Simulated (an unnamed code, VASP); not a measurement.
# Cross-check of SrZrO3 between VASP and the unnamed code

One calculation is typed for both programs; each brings its own data sets. How far apart do they land? The cell is generated by rule, not measured, and may not be a known phase. The structure shown is the end of the unnamed-code relaxation below.

Method: plane waves, with VASP 6.6.1 beside it; PBE, in the unnamed code.

The structure was built from a prototype and need not be the compound's stable phase.

## (1) Set-up

It takes space group P4/mmm (No. 123, tetragonal). The conventional cell has a = 4.190 Å, b = 4.190 Å, c = 4.164 Å, α = 90.00°, β = 90.00°, γ = 90.00°. Nearest to O lie 2 Zr at 2.08 Å and 4 Sr at 2.96 Å. O has 2 Zr at 2.10 Å and 4 Sr at 2.95 Å nearest. Nearest to Sr lie 12 O at 2.95 to 2.96 Å. Nearest to Zr lie 6 O at 2.08 to 2.10 Å. Farther neighbours and most contacts between anions are not listed.

## (2) the unnamed code: relaxation, PBE

The unnamed code runs on its default PAW (the set named soft_2) files.

This run makes the geometry at which the two programs are then compared.

input.yaml reads:

```yaml
crystal:
  lattice:
    - [4.19, 0.0, 0.0]
    - [0.0, 4.19, 0.0]
    - [0.0, 0.0, 4.173]
  atoms:
    - { symbol: O, position: [0.5, 0.5, 0.0] }
    - { symbol: Sr, position: [0.0, 0.0, 0.0] }
    - { symbol: O, position: [0.5, 0.0, 0.5] }
    - { symbol: O, position: [0.0, 0.5, 0.5] }
    - { symbol: Zr, position: [0.5, 0.5, 0.5] }
kpoints:
  mp_grid: { grid: [6, 6, 6] }
scf:
  occupations: { method: fixed }
  max_iter: 120
hamiltonian:
  xc: pbe
output: {}
relax:
  f_tol: 0.01
  max_steps: 40
  cell: { fix: [a, b, angles] }
```

Launch:

```bash
dft run input.yaml --threads 8 --pin off --max-ram 16384MiB --backend cpu --events-out ev --progress --plain --runs-dir out
```

Numbers of over 12 decimals in the logs are rounded to 6 here.

The program printed:

```text
Engine: dft, x86_64-unknown-linux-gnu
Pseudopotentials: kind: paw
Pseudopotential: O, paw, valence charge 6, recommended cutoff 420 eV (normal), O.paw
Pseudopotential: Sr, paw, valence charge 10, recommended cutoff 420 eV (normal), Sr.paw
Pseudopotential: Zr, paw, valence charge 12, recommended cutoff 420 eV (normal), Zr.paw
Functional definition: PBE
  parameter kappa = 0.804
  parameter beta = 0.066725
  exchange = pbe_x(kappa = kappa, mu = beta*pi^2/3)
  correlation = pbe_c(beta = beta)
Crystal: 5 atoms, lattice volume = 73.262 Å³
Basis set: ecut = 420 eV, 1369 PW (Γ), exchange–correlation on 60×60×60 points (8 copies of the dense FFT grid, shifted against one another)
Bands: 25, of which v1, the nominal top of the filled ones, is band 20 counted from 1 (19 counted from 0)
Symmetry: 16 space group operations
Space group: P4/mmm (ITA 123), of the structure as read, at distance tolerance 4.2e-5 Å
k-points: 40 of 216
Non-local potential: O, projectors of the file, l = 0: 2, l = 1: 2, l = 2: 1
Non-local potential: Sr, projectors of the file, l = 0: 3, l = 1: 2, l = 2: 2
Non-local potential: Zr, projectors of the file, l = 0: 3, l = 1: 2, l = 2: 2, l = 3: 2
PAW form: soft (Blöchl's): semilocal exchange-correlation on the pseudo side does not see the compensation charge
PAW one-centre angular grid: O, 110 points (default); XC on 64 Gauss nodes
PAW one-centre angular grid: Sr, 110 points (default); XC on 64 Gauss nodes
PAW one-centre angular grid: Zr, 590 points (default); XC on 64 Gauss nodes
Initial density: superposition of atomic densities (neutral atoms: chi_scale 0, normalization atom), corrected by the library's trained network
Initial wavefunctions: pseudopotential atomic-orbital guess
Functional: x = pbe(κ = 0.804, μ = 0.219515), c = pbe(β = 0.066725)
SCF iter   1: F=—  HF=-9439.154616 eV  |F-HF|=—  |Δ(HF+E_count)|=         —  Δρ=9.72e-4  dr2=7.46e-4  ethr=1.77e-3  ⟨swp⟩=4.9  Hψ=4515  notcnv=0  defer=74
preconditioner: auto → Resta (q_TF=auto, 2.467 Å⁻¹)  ε∞=3.6  [insulator: Δε(μ)=3.271 eV  Ē_g=16.177 eV  n_scr=18 (ndim 8)  ℏωp=26.0 eV  f_vac=0.003  ε∞_Penn≈3.6]
SCF iter   2: F=—  HF=-9439.156973 eV  |F-HF|=—  |Δ(HF+E_count)|=   2.36e-3  Δρ=4.31e-4  dr2=8.49e-5  ethr=1.87e-6  ⟨swp⟩=3.1  Hψ=2525  notcnv=0  defer=115
SCF iter   3: F=—  HF=-9439.156988 eV  |F-HF|=—  |Δ(HF+E_count)|=   1.45e-5  Δρ=2.49e-4  dr2=2.49e-5  ethr=2.12e-7  ⟨swp⟩=2.0  Hψ=1488  notcnv=0  defer=68
automatic band count: iteration 3 solves 24 bands in place of 25: the levels show a gap, and the empty bands left out lie too high to hold charge; the band table lists the bands solved (type scf.n_extra_bands for more)
SCF iter   4: F=—  HF=-9439.156997 eV  |F-HF|=—  |Δ(HF+E_count)|=   9.70e-6  Δρ=9.76e-5  dr2=5.07e-6  ethr=6.22e-8  ⟨swp⟩=2.0  Hψ=1480  notcnv=0  defer=68
SCF iter   5: F=—  HF=-9439.157003 eV  |F-HF|=—  |Δ(HF+E_count)|=   5.01e-6  Δρ=4.35e-5  dr2=1.06e-6  ethr=1.27e-8  ⟨swp⟩=2.3  Hψ=1310  notcnv=0  defer=70
SCF iter   6: F=—  HF=-9439.157004 eV  |F-HF|=—  |Δ(HF+E_count)|=   1.35e-6  Δρ=1.84e-5  dr2=2.19e-7  ethr=2.66e-9  ⟨swp⟩=2.1  Hψ=1467  notcnv=0  defer=71
SCF iter   7: F=-9439.157004 eV  HF=-9439.157004 eV  |F-HF|=4.79e-9  |Δ(HF+E_count)|=   4.62e-8  Δρ=3.83e-6  dr2=1.88e-8  ethr=2.50e-10  ⟨swp⟩=5.0  Hψ=3668  notcnv=0
SCF 1 converged in 7 iterations: F = -9439.157004 eV  dr2 = 1.88e-8
  greatest PAW one-centre occupation: 0.995 electrons in one spin orbital (limit 2), on the Zr atom at site 4 (counted from 0), in its partial waves of l = 0
relax step   1: F+E_penalty+E_count = -9439.15700389 eV  Δ(F+E_penalty+E_count) = +0.000e0 eV  max|allowed force component| = 7.510e-29 eV/Å  Δτ_max = 0.0000 Å  P = -1.306 GPa  Ω = 73.262 Å³  fix = [a, b, alpha, beta, gamma]  reactions: a -1.618, b -1.618 GPa  (7 SCF iters, dr2 threshold 1.00e-7 eV, accepted)
[...]
relax step   2: F+E_penalty+E_count = -9439.15780445 eV  Δ(F+E_penalty+E_count) = -8.006e-4 eV  max|allowed force component| = 1.089e-29 eV/Å  Δτ_max = 0.0000 Å  P = -0.976 GPa  Ω = 73.107 Å³  energy of the carried Pulay correction = +4.694e-4 eV  fix = [a, b, alpha, beta, gamma]  reactions: a -1.462, b -1.462 GPa  (4 SCF iters, dr2 threshold 5.00e-7 eV, accepted)
[...]
relax step   3: F+E_penalty+E_count = -9439.15738508 eV  Δ(F+E_penalty+E_count) = +4.194e-4 eV  max|allowed force component| = 4.954e-29 eV/Å  Δτ_max = 0.0000 Å  P = -0.988 GPa  Ω = 73.107 Å³  fix = [a, b, alpha, beta, gamma]  reactions: a -1.469, b -1.469 GPa  stress off target by 2.61e-2 GPa on what of the cell is left free  SCF on the basis re-selected at this cell (its energy is not comparable with the rows above)  (7 SCF iters)
basis re-selected at this cell: Δ(F+E_penalty+E_count) = +4.194e-4 eV, ΔP = -0.012 GPa vs the last step (what re-selecting the basis moved, of the pressure what is left beyond the Pulay correction that the steps carried, after the strain that the cell walked since its last selection, with what the two solves' SCF thresholds leave and, on support functions, any second-order correction that the steps lacked; it is no m [...]
SCF converged after 7 iterations
Free energy (F): -9439.157385 eV
Harris-Foulkes:  -9439.157385 eV  (|F-HF|=5.46e-12)
Internal energy: -9439.157385 eV  (E = F + TS)
E sigma→0 (E₀):  -9439.157385 eV
Fermi energy:    8.739852 eV
--- Per-component energies (eV) ---
  E_band       = -185.273736
  E_kinetic    = 1106.403440
  E_local      = -2323.399386  (includes V_loc(G=0)·N_el)
  E_nonlocal   = 420.412988
  E_hartree    = 738.424357
  E_xc         = -559.800884
  E_vxc        = -639.828323  (∫ρ·V_xc dr)
  E_paw        = -6121.038571  (= ΣΔE_a)
  E_vpaw       = -225.718659  (= ΣTr[D̂ρ^β])
  E_aug_tail   = 0.007414  (compensation charges beyond the density's cutoff)
  E_ewald      = -2700.166742
  E_smearing   = -0.000000  (= −TS)
  E_closure    = -0.000000  (closes the sum)
  Σ components = -9439.157385   (vs F -9439.157385, Δ=0.00e0)
--- Forces (eV/Å), atoms counted from 1 ---
  atom   1  O     -0.00000000     0.00000000     0.00000000
  atom   2  Sr    -0.00000000     0.00000000     0.00000000
  atom   3  O      0.00000000     0.00000000     0.00000000
  atom   4  O      0.00000000    -0.00000000     0.00000000
  atom   5  Zr     0.00000000    -0.00000000     0.00000000
  max |Σ_I F_I| component: 6.78e-29 eV/Å
--- Stress (GPa, compression-positive) ---
       -1.469036      -0.000000       0.000000
       -0.000000      -1.469036       0.000000
        0.000000       0.000000      -0.026069
  P = ⅓ Tr σ = -0.9880 GPa (-9.880 kbar)
--- Relaxed structure (2 steps of the walk, 2 accepted, 1 SCFs on fresh bases) ---
  F+E_penalty+E_count = -9439.15738508 eV   max|allowed force component| = 4.954e-29 eV/Å   (the final SCF, on the basis selected at the relaxed cell)
  cell:  # Å, volume = 73.1073 Å³
    - [4.19, 0, 0]
    - [0, 4.19, 0]
    - [0, 0, 4.164212]
  atoms:
    - { symbol: O, position: [0.500000, 0.500000, 0] }
    - { symbol: Sr, position: [0, 0, 0] }
    - { symbol: O, position: [0.500000, 0, 0.5] }
    - { symbol: O, position: [0, 0.500000, 0.5] }
    - { symbol: Zr, position: [0.500000, 0.500000, 0.5] }
```

Wall time 2.5 s (8 threads of AMD EPYC 7R43 (Zen 3), shared host); peak memory 0.47 GiB.

The column dr2 measures how far the density is from self-consistency, as an energy; F and HF (Harris–Foulkes) agree once it is small.

## (3) VASP: single point, PBE

The same cell, functional and mesh now go to VASP, with its own data sets.

Lines of VASP's logs that name or quote its potential files are left out.

INCAR reads:

```
  PREC = Accurate
  ENCUT = 520
  EDIFF = 1E-6
  ISMEAR = 0
  SIGMA = 0.01
  LREAL = False
  LASPH = True
  NELM = 100
  ALGO = Normal
  ISIF = 2
  LWAVE = False
  LCHARG = False
  GGA = PE
  NBANDS = 28
```

POSCAR reads:

```
SrZrO3
1.0
    4.1900000000      0.0000000000      0.0000000000
    0.0000000000      4.1900000000      0.0000000000
    0.0000000000      0.0000000000      4.1642115582
O Sr Zr
3 1 1
Direct
    0.5000000000      0.5000000000      0.0000000000
    0.5000000000      0.0000000000      0.5000000000
    0.0000000000      0.5000000000      0.5000000000
    0.0000000000      0.0000000000      0.0000000000
    0.5000000000      0.5000000000      0.5000000000
```

KPOINTS reads:

```
regular mesh
0
Gamma
  6 6 6
```

The projector-augmented-wave data sets are O, Sr_sv and Zr_sv (PBE family, release 64).

Launch:

```bash
mpirun -np 1 vasp_std > vasp.out
```

The program printed:

```text
[banner, memory and clock lines left out]
POSCAR found type information on POSCAR O SrZr
 POSCAR found :  3 types and       5 ions
 LDA part: xc-table for (Slater+PW92), standard interpolation
 POSCAR, INCAR and KPOINTS ok, starting setup
 FFT: planning ... GRIDC
 FFT: planning ... GRID_SOFT
 FFT: planning ... GRID
 WAVECAR not read
 entering main loop
N       E                     dE             d eps       ncg     rms          rms(c)
DAV:   1     0.294801317784E+03    0.29480E+03   -0.22255E+04  2240   0.142E+03
DAV:   2    -0.288582460543E+02   -0.32366E+03   -0.31448E+03  2804   0.354E+02
DAV:   3    -0.483040905185E+02   -0.19446E+02   -0.19373E+02  3476   0.792E+01
DAV:   4    -0.488344450734E+02   -0.53035E+00   -0.52967E+00  3280   0.107E+01
DAV:   5    -0.488422389627E+02   -0.77939E-02   -0.77932E-02  3152   0.116E+00    0.297E+01
DAV:   6    -0.414316217058E+02    0.74106E+01   -0.37875E+01  2804   0.362E+01    0.146E+01
DAV:   7    -0.413681020020E+02    0.63520E-01   -0.26065E+00  3092   0.877E+00    0.100E+01
DAV:   8    -0.413547565420E+02    0.13345E-01   -0.36672E-01  2684   0.447E+00    0.103E+00
DAV:   9    -0.413461485126E+02    0.86080E-02   -0.77937E-02  3176   0.156E+00    0.650E-01
DAV:  10    -0.413473057085E+02   -0.11572E-02   -0.12968E-02  3260   0.832E-01    0.257E-01
DAV:  11    -0.413472369947E+02    0.68714E-04   -0.11395E-03  2936   0.250E-01    0.537E-02
DAV:  12    -0.413473063168E+02   -0.69322E-04   -0.14367E-04  2800   0.849E-02    0.402E-02
DAV:  13    -0.413473056189E+02    0.69793E-06   -0.16547E-05  3172   0.301E-02    0.125E-02
DAV:  14    -0.413473051901E+02    0.42882E-06   -0.20213E-06  2532   0.960E-03
   1 F= -.41347305E+02 E0= -.41347305E+02  d E =-.108019E-94
```

From OUTCAR (step 3):

```text
 ion  position               nearest neighbor table
   1  0.500  0.500  0.000-   5 2.08   5 2.08   4 2.96   4 2.96   4 2.96   4 2.96
   2  0.500  0.000  0.500-   5 2.10   5 2.10   4 2.95   4 2.95   4 2.95   4 2.95
   3  0.000  0.500  0.500-   5 2.10   5 2.10   4 2.95   4 2.95   4 2.95   4 2.95
   4  0.000  0.000  0.000-   2 2.95   3 2.95   2 2.95   3 2.95   3 2.95   3 2.95   2 2.95   2 2.95
                             1 2.96   1 2.96   1 2.96   1 2.96   5 3.62   5 3.62   5 3.62   5 3.62
   5  0.500  0.500  0.500-   1 2.08   1 2.08   3 2.10   2 2.10   2 2.10   3 2.10   4 3.62   4 3.62
                             4 3.62   4 3.62   4 3.62   4 3.62   4 3.62   4 3.62

----------------------------------------------------------------------------------------

  volume of cell :      73.1073

  direct lattice vectors                    reciprocal lattice vectors
     4.190000000  0.000000000  0.000000000     0.238663484  0.000000000  0.000000000
     0.000000000  4.190000000  0.000000000     0.000000000  0.238663484  0.000000000
     0.000000000  0.000000000  4.164211558     0.000000000  0.000000000  0.240141498

 Following reciprocal coordinates:
            Coordinates               Weight
  0.000000  0.000000  0.000000      1.000000
  0.166667  0.000000  0.000000      4.000000
  0.333333  0.000000  0.000000      4.000000
  0.500000  0.000000  0.000000      2.000000
  0.166667  0.166667  0.000000      4.000000
  0.333333  0.166667  0.000000      8.000000
  0.500000  0.166667  0.000000      4.000000
  0.333333  0.333333  0.000000      4.000000
  0.500000  0.333333  0.000000      4.000000
  0.500000  0.500000  0.000000      1.000000
  0.000000  0.000000  0.166667      2.000000
  0.166667  0.000000  0.166667      8.000000
  0.333333  0.000000  0.166667      8.000000
[...]
18       2.5594      2.00000
     19       2.6495      2.00000
     20       2.8189      2.00000
     21       8.2086      0.00000
     22       9.2946      0.00000
     23       9.4161      0.00000
     24      10.4471      0.00000
     25      10.5449      0.00000
     26      10.9017      0.00000
     27      11.1024      0.00000
     28      11.3157      0.00000

 k-point    18 :       0.3333    0.3333    0.1667
  band No.  band energies     occupation
      1     -43.4232      2.00000
      2     -29.9797      2.00000
      3     -21.7727      2.00000
      4     -21.7723      2.00000
      5     -21.6586      2.00000
      6     -12.7294      2.00000
      7     -12.3330      2.00000
      8     -12.1709      2.00000
      9     -11.9103      2.00000
     10     -11.4837      2.00000
     11     -11.4172      2.00000
     12       0.1850      2.00000
     13       0.4243      2.00000
     14       0.5822      2.00000
     15       0.9642      2.00000
     16       1.0683      2.00000
     17       1.9509      2.00000
     18       2.6525      2.00000
     19       2.7191      2.00000
     20       3.2279      2.00000
     21       8.9079      0.00000
     22       8.9474      0.00000
     23       9.3011      0.00000
     24      10.2882      0.00000
     25      10.7001      0.00000
     26      10.9068      0.00000
     27      11.1393      0.00000
     28      11.7923      0.00000

 k-point    19 :       0.5000    0.3333    0.1667
  band No.  band energies     occupation
      1     -43.4224      2.00000
      2     -29.9780      2.00000
      3     -21.8324      2.00000
      4     -21.7714      2.00000
      5     -21.6569      2.00000
      6     -12.6847      2.00000
      7     -12.2616      2.00000
      8     -12.1852      2.00000
      9     -11.9490      2.00000
     10     -11.4123      2.00000
     11     -11.2916      2.00000
     12      -0.1233      2.00000
     13       0.0151      2.00000
     14       0.4889      2.00000
     15       0.8452      2.00000
     16       1.0171      2.00000
     17       1.9726      2.00000
     18       2.6773      2.00000
     19       2.6805      2.00000
     20       3.3395      2.00000
     21       8.9921      0.00000
     22       9.4040      0.00000
     23       9.8150      0.00000
     24      10.3132      0.00000
     25      10.9180      0.00000
     26      11.0576      0.00000
     27      11.2350      0.00000
     28      11.8733      0.00000

 k-point    20 :       0.5000    0.5000    0.1667
  band No.  band energies     occupation
      1     -43.4216      2.00000
      2     -29.9761      2.00000
      3     -21.8315      2.00000
      4     -21.8315      2.00000
      5     -21.6551      2.00000
      6     -12.4283      2.00000
      7     -12.3227      2.00000
      8     -12.3227      2.00000
      9     -11.9357      2.00000
     10     -11.2622      2.00000
     11     -11.2622      2.00000
     12      -0.1999      2.00000
     13      -0.1809      2.00000
     14      -0.0480      2.00000
     15       0.8602      2.00000
     16       0.8602      2.00000
     17       1.9725      2.00000
     18       2.7059      2.00000
     19       2.7059      2.00000
     20       3.5298      2.00000
     21       9.4467      0.00000
     22       9.4467      0.00000
     23       9.9750      0.00000
     24      10.1996      0.00000
     25      11.1860      0.00000
     26      11.3871      0.00000
     27      11.3871      0.00000
     28      12.2466      0.00000

 [... further k-points ...]

------------------------ aborting loop because EDIFF is reached ----------------------------------------

  FORCE on cell =-STRESS in cart. coord.  units (eV):
  Direction    XX          YY          ZZ          XY          YZ          ZX
  --------------------------------------------------------------------------------------
  augment    26.10556    26.10556    26.22309    -0.00000    -0.00000     0.00000
  -------------------------------------------------------------------------------------
  Total       -0.5377062     -0.5377062      0.1299686      0.0000000     -0.0000000      0.0000000
  in kB      -11.7840556    -11.7840556      2.8483163      0.0000000     -0.0000000      0.0000000
  external PRESSURE =      -6.9065983 kB  Pullay stress =       0.0000000 kB

 VOLUME and BASIS-vectors are now :
 -----------------------------------------------------------------------------
  energy-cutoff  :      520.00
  volume of cell :       73.11
      direct lattice vectors                 reciprocal lattice vectors
     4.190000000  0.000000000  0.000000000     0.238663484  0.000000000  0.000000000
     0.000000000  4.190000000  0.000000000     0.000000000  0.238663484  0.000000000
     0.000000000  0.000000000  4.164211558     0.000000000  0.000000000  0.240141498

 POSITION                                       TOTAL-FORCE (eV/Angst)
 -----------------------------------------------------------------------------------
      2.09500      2.09500      0.00000         0.000000      0.000000      0.000000
      2.09500      0.00000      2.08211         0.000000      0.000000      0.000000
      0.00000      2.09500      2.08211         0.000000      0.000000      0.000000
      0.00000      0.00000      0.00000         0.000000      0.000000      0.000000
      2.09500      2.09500      2.08211         0.000000      0.000000      0.000000
 -----------------------------------------------------------------------------------
    total drift:                                0.000000     -0.000000     -0.000000

  FREE ENERGIE OF THE ION-ELECTRON SYSTEM (eV)
  ---------------------------------------------------
  free  energy   TOTEN  =       -41.3473051901 eV

  energy  without entropy=      -41.3473051901  energy(sigma->0) =      -41.34730519

[... 4 further parts left out ...]
```

The run ends at a pressure of -0.69 GPa.

## (4) Side by side

Known differences besides the potentials themselves: fixed occupations in the unnamed code, narrow Gaussian smearing in VASP; the cutoff is 420 eV in the unnamed code and 520 eV in VASP; the unnamed code's pressure holds a Pulay correction, VASP's none. Total energies have different zeros and are not compared.

Both answers:

```csv
quantity,unnamed code,VASP,difference
pressure (GPa),-0.99,-0.69,-0.30
gap on the k mesh (eV),3.290,3.275,+0.015
```

A gap on the mesh is an upper bound, since the band edges may lie between its points.

## (5) Results

- difference in gap on the k mesh (single point, PBE): 0.015 eV

What this shows: The difference in gap on the k mesh is 0.015 eV (single point, PBE), within the 0.08 eV picked in this series as the mark of a large difference. 1 further pair of this series is not shown here. How closely two codes agree says nothing of how well the functional describes the real material.

[Lines on the potential files, build, host, timing and source positions are cut from VASP's logs without a mark.]

[Logs are printed without paths, hosts, clocks, repeated set-up lines and the standing remarks that a program may print on its own settings, such as how far it seeks lower states.]

[Hosts, paths, dates, database ids (printed as entryN), source tags and the programs' standing remarks are cut or masked in the printed files.]

[VASP runs that did not converge can be left out without a line of their own.]
